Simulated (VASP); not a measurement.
The system is Cd2Ni.

```
CELL_PARAMETERS angstrom
2.25862 1.30401 3.44389
-2.25862 1.30401 3.44389
0.00000 -2.60803 3.44389
ATOMIC_POSITIONS crystal
Cd 0.05957 0.05957 0.05957
Cd 0.37645 0.37645 0.37645
Ni 0.77032 0.77032 0.77032
```

The cell was built by a generator and needn't be a form met in nature.

| Property | Result |
| --- | --- |
| Program | VASP 6.6.1 |
| Task | relaxation of the atoms |
| Functional | RPBE |
| Potentials or basis | VASP PAW PBE potentials, release 64 (Cd, Ni) |
| Cutoff | 520 eV |
| k mesh | 7 × 7 × 7 |
| Occupations | methfessel-paxton, width 0.1 eV |
| Spin | collinear spin, ferromagnetic start |
| Starting moments | [0.0, 0.0, 1.0] μB |

At the start: pressure 10.1 GPa; volume 20.29 Å³/atom.

Where does the relaxation end?

Over 16 steps the energy falls by 62.3 meV/atom; space group R3m (No. 160, to 0.05 Å); moment 0.00 μB per cell.

Step by step:
```
step  energy change (eV)  largest force (eV/Å)  pressure (GPa)
   1              0.0000                0.2982           10.05
   2             -0.0066                0.2926            9.81
   3             -0.0257                0.2678            9.37
   4             -0.0549                0.2525            8.47
   5             -0.0230                0.9060            7.52
   6             -0.0600                0.2710            8.16
   7             -0.0731                0.3249            7.70
   8             -0.1217                0.4126            6.64
   9             -0.1828                0.1269            5.21
  10             -0.1828                0.2093            5.33
  11             -0.1839                0.1444            5.22
  12             -0.1861                0.0863            5.28
  13             -0.1865                0.0405            5.25
  14             -0.1868                0.0115            5.30
  15             -0.1868                0.0052            5.32
  16             -0.1868                0.0034            5.26
```

Final structure:
```yaml
crystal:
  lattice:
    - [2.25862, 1.30401, 3.44389]
    - [-2.25862, 1.30401, 3.44389]
    - [0.00000, -2.60803, 3.44389]
  atoms:
    - { symbol: Cd, position: [0.06730, 0.06730, 0.06730] }
    - { symbol: Cd, position: [0.33582, 0.33582, 0.33582] }
    - { symbol: Ni, position: [0.80321, 0.80321, 0.80321] }
```

Caveat: the PAW data sets were made with another functional, which shifts forces and pressure a little.

The RPBE relaxation behind this (3 atoms in its input) took 9.7 min of wall time on one MPI rank of Intel Xeon Platinum 8259CL (Skylake/Cascade Lake). Launch command: `mpirun -np 1 vasp_std > vasp.out`. The host was shared with other jobs, which can slow a run.
